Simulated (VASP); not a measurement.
# Settings for CH₄: molecular dynamics at constant energy

CH₄, molecule in box, 5 atoms in the cell. PBE, molecular dynamics; PAW potentials C, H (PBE set). VASP 6.6.1.

Wanted: spread of the conserved energy within 1 meV/atom.

Ensemble: NVE; Temperature set (K): 600; Hydrogen mass (amu): natural.

POSCAR:
```
H4C
1.0
   11.0000000000      0.0000000000      0.0000000000
    0.0000000000     11.0000000000      0.0000000000
    0.0000000000      0.0000000000     11.0000000000
C H
1 4
Direct
    0.5138454500      0.5088227300      0.4827772700
    0.5283000000      0.4867136400      0.5782500000
    0.4223272700      0.5447500000      0.4706954500
    0.5247272700      0.4270500000      0.4279318200
    0.5800363600      0.5767681800      0.4542409100
```

## Time step (fs)

| Time step (fs) | Spread of the conserved energy (meV/atom) | Time (s) |
|---|---|---|
| 3 | no result | 96 |
| 2 | 10.2 | 82 |
| 1.5 | 4.3 | 79 |
| 1 | 1.6 | 84 |
| 0.75 | 0.9 | 145 |
| 0.5 | 0.4 | 188 |
| 0.25 (reference) | 0.1 | 296 |

## Question

The rows run from the loosest to the tightest. For each series: choose the loosest value from which every tighter one stays within the tolerance.

## Answer

- Time step (fs): 0.75

## All choices together

| Input | Spread of the conserved energy (meV/atom) | Time (s) |
|---|---|---|
| chosen settings | 0.9 | 145 |
| reference settings throughout | 0.1 | 296 |

The tolerance is met.

## The input

INCAR:
```
  GGA = PE
  PREC = Normal
  ENCUT = 400
  EDIFF = 1E-6
  NELMIN = 4
  NELM = 60
  ALGO = Normal
  LREAL = Auto
  LASPH = True
  ISMEAR = 0
  SIGMA = 0.05
  ISYM = 0
  LWAVE = False
  LCHARG = False
  IBRION = 0
  NSW = 53
  POTIM = 0.75
  TEBEG = 600
  MDALGO = 1
  ANDERSEN_PROB = 0.0
  ISIF = 0
  RANDOM_SEED = 471243 0 0
  NCORE = 4
```

KPOINTS:
```
k-points
0
Gamma
  1 1 1
```

Commands:
```
cat potpaw_PBE.64/C/POTCAR potpaw_PBE.64/H/POTCAR > POTCAR
mpirun -np 4 vasp_gam > vasp.out
```

Limits: 40 fs of 5 atoms are too short for converged averages.

The chosen input took VASP 6.6.1 145 s on 4 cores (Intel Xeon Platinum 8488C (Sapphire Rapids)), a shared host.

## An input that fails: time step far too long

It runs to its end, but gives no usable result.

Changed tags against the starting input:
```
- NSW = 80
- POTIM = 0.5
+ NSW = 20
+ POTIM = 5
```
